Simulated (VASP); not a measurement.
Write the native input for VASP 6.6.1 that does the following.

```yaml
Task: single point
Functional: PBE
Potentials_or_basis: VASP PAW PBE potentials, release 64 (Ra_sv, S)
Cutoff: 520 eV
k_mesh: 8 × 8 × 8
Occupations: gaussian, width 0.05 eV
Spin: no spin polarisation
Dipole_correction: no
Further_INCAR_settings: ALGO = Fast; EDIFF = 1e-06; NBANDS = 15
```

The structure of RaS lies in POSCAR:

```
RaS
1.0
    0.0000000000      3.7299562272      3.7299562272
    3.7299562272      0.0000000000      3.7299562272
    3.7299562272      3.7299562272      0.0000000000
Ra S
1 1
Direct
    0.0000000000      0.0000000000      0.0000000000
    0.2500000000      0.2500000000      0.2500000000
```

The cell comes from a database or a generator and needn't be the stable form of this composition.

The input as run:

INCAR

```
ALGO     = Fast           # electronic algorithm
EDIFF    = 1E-6           # SCF threshold, eV
ENCUT    = 520            # plane-wave cutoff, eV
GGA      = PE             # functional
ISIF     = 2              # what is computed and relaxed
ISMEAR   = 0              # smearing method
LASPH    = T              # aspherical terms in the spheres
LCHARG   = T              # write CHGCAR
LELF     = T              # ELF
LREAL    = F              # projectors in reciprocal space
LVHAR    = T            
LWAVE    = F              # write WAVECAR
NBANDS   = 15             # bands
NELM     = 100            # most SCF steps
PREC     = Accurate       # precision mode
SIGMA    = 0.05           # smearing width, eV
```

KPOINTS

```
k-points
0
Gamma
  8 8 8
```

Potentials or basis: VASP PAW PBE potentials, release 64 (Ra_sv, S).

Command:

```console
$ cat potpaw_PBE.64/Ra_sv/POTCAR potpaw_PBE.64/S/POTCAR > POTCAR
$ mpirun -np 1 vasp_std > vasp.out
```

It gave:

| Property | Result |
| --- | --- |
| Pressure | -1.9 GPa |
| Band gap on the k mesh | 2.06 eV, indirect (least direct gap 2.61 eV) |

Caveat: spin-orbit coupling is left out, which moves the levels of the heavy elements.

Wall time 68 s on 1 thread of Intel(R) Xeon(R) Platinum 8488C (Sapphire Rapids), on a shared host, peak memory 0.27 GiB.
